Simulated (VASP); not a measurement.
All values below come from PBEsol GGA, VASP's PBE PAW potentials (set 64) (plane waves; VASP 6.6.1).

VASP ran on this input.

**INCAR**
```
# general
SYSTEM              = CdTe
PREC                = Accurate
ENCUT               = 500
LREAL               = F
LASPH               = T

# electronic loop
EDIFF               = 1E-6
NELM                = 100
ALGO                = Normal
LMAXMIX             = 4

# smearing
ISMEAR              = 0
SIGMA               = 0.05

# functional
GGA                 = PS

# ions
IBRION              = 2
NSW                 = 30
ISIF                = 3
EDIFFG              = -0.01

# output
LWAVE               = F
LCHARG              = F

# other
LATTICE_CONSTRAINTS = .FALSE. .FALSE. .TRUE.
```

File KPOINTS:
```
kpoints
0
Gamma
4 5 5
0 0 0
```

File POSCAR:
```
CdTe
1
    6.6744000000     0.0000000000     0.0000000000
    0.0000000000     4.7195135600     0.0000000000
    0.0000000000     0.0000000000     4.4870216907
Cd Te
2 2
Direct
  0.9952781994   0.0000000000   0.0000000000
  0.4952781994   0.5000000000   0.5000000000
  0.2547218006   0.0000000000   0.5000000000
  0.7547218006   0.5000000000   0.0000000000
```

POTCAR, in this order: Cd Te (PBE.64 set). Program: vasp_std.

The run wrote:

**OUTCAR**
```
 ion  position               nearest neighbor table
   1  0.995  0.000  0.000-   3 2.83   3 2.83   4 2.85   4 2.85
   2  0.495  0.500  0.500-   4 2.83   4 2.83   3 2.85   3 2.85
   3  0.255  0.000  0.500-   1 2.83   1 2.83   2 2.85   2 2.85
   4  0.755  0.500  0.000-   2 2.83   2 2.83   1 2.85   1 2.85
  LATTYP: Found a simple orthorhombic cell.
 ALAT       =     4.4870216907
 B/A-ratio  =     1.0518142958
 C/A-ratio  =     1.4874900235
 Subroutine PRICEL returns following result:
  LATTYP: Found a body centered orthorhombic cell.
 ALAT       =     4.4870216907
 B/A-ratio  =     1.0518142958
 C/A-ratio  =     1.4874900235
 Subroutine GETGRP returns: Found  4 space group operations
The static configuration has the point symmetry C_2v.
The dynamic configuration has the point symmetry C_2v.
 Subroutine INISYM returns: Found  4 space group operations
 Subroutine IBZKPT returns following result:
 Found     27 irreducible k-points:

 Following reciprocal coordinates:
            Coordinates               Weight
  0.000000  0.000000  0.000000      1.000000
  0.250000  0.000000  0.000000      2.000000
  0.500000  0.000000  0.000000      1.000000
  0.000000  0.200000  0.000000      2.000000
  0.250000  0.200000  0.000000      4.000000
  0.500000  0.200000  0.000000      2.000000
  0.000000  0.400000  0.000000      2.000000
  0.250000  0.400000  0.000000      4.000000
  0.500000  0.400000  0.000000      2.000000
  0.000000  0.000000  0.200000      2.000000
  0.250000  0.000000  0.200000      4.000000
  0.500000  0.000000  0.200000      2.000000
  0.000000  0.200000  0.200000      4.000000
  0.250000  0.200000  0.200000      8.000000
  0.500000  0.200000  0.200000      4.000000
  0.000000  0.400000  0.200000      4.000000
  0.250000  0.400000  0.200000      8.000000
...
```

File OSZICAR:
```
       N       E                     dE             d eps       ncg     rms          rms(c)
DAV:   1     0.221319979821E+03    0.22132E+03   -0.16020E+04  1188   0.137E+03
DAV:   2    -0.867653258683E-01   -0.22141E+03   -0.21596E+03  1350   0.322E+02
DAV:   3    -0.113042365480E+02   -0.11217E+02   -0.11191E+02  1404   0.745E+01
DAV:   4    -0.114444145563E+02   -0.14018E+00   -0.14015E+00  1524   0.739E+00
DAV:   5    -0.114462265774E+02   -0.18120E-02   -0.18119E-02  1446   0.801E-01    0.734E+00
DAV:   6    -0.109575300090E+02    0.48870E+00   -0.12375E+00  1272   0.117E+01    0.602E+00
DAV:   7    -0.109266279426E+02    0.30902E-01   -0.35155E-01  1296   0.325E+00    0.250E+00
DAV:   8    -0.109242059285E+02    0.24220E-02   -0.26760E-02  1326   0.188E+00    0.745E-01
DAV:   9    -0.109242230155E+02   -0.17087E-04   -0.29789E-03  1344   0.588E-01    0.200E-01
DAV:  10    -0.109241712730E+02    0.51743E-04   -0.46747E-04  1344   0.221E-01    0.773E-02
DAV:  11    -0.109242305628E+02   -0.59290E-04   -0.34273E-04  1280   0.143E-01    0.503E-02
DAV:  12    -0.109242164056E+02    0.14157E-04   -0.53784E-05  1404   0.701E-02    0.342E-02
DAV:  13    -0.109242174162E+02   -0.10107E-05   -0.22663E-06  1190   0.956E-03    0.448E-02
DAV:  14    -0.109242163430E+02    0.10733E-05   -0.16673E-05  1254   0.282E-02    0.144E-02
DAV:  15    -0.109242160899E+02    0.25305E-06   -0.14397E-06   882   0.930E-03
   1 F= -.10924216E+02 E0= -.10924216E+02  d E =-.109242E+02
```

File OUTCAR:
```
------------------------ aborting loop because EDIFF is reached ----------------------------------------
  FORCE on cell =-STRESS in cart. coord.  units (eV):
  Direction    XX          YY          ZZ          XY          YZ          ZX
  --------------------------------------------------------------------------------------
  Total       -1.3749260     -1.7468677      0.0212396      0.0000000      0.0000000      0.0000000
  in kB      -15.5855553    -19.8017216      0.2407632      0.0000000      0.0000000      0.0000000
  external PRESSURE =     -11.7155046 kB  Pullay stress =       0.0000000 kB
  volume of cell :      141.34
      direct lattice vectors                 reciprocal lattice vectors
     6.674400000  0.000000000  0.000000000     0.149826202  0.000000000  0.000000000
     0.000000000  4.719513560  0.000000000     0.000000000  0.211886244  0.000000000
     0.000000000  0.000000000  4.487021691     0.000000000  0.000000000  0.222864980
  FREE ENERGIE OF THE ION-ELECTRON SYSTEM (eV)
  ---------------------------------------------------
  free  energy   TOTEN  =       -10.9242160899 eV

  energy  without entropy=      -10.9242160894  energy(sigma->0) =      -10.92421609

 reached required accuracy - stopping structural energy minimisation
```
(Selected blocks of OUTCAR.)

The compound is CdTe in the zinc blende structure. This cell is a film held at an in-plane strain of +3 % and +3 %.
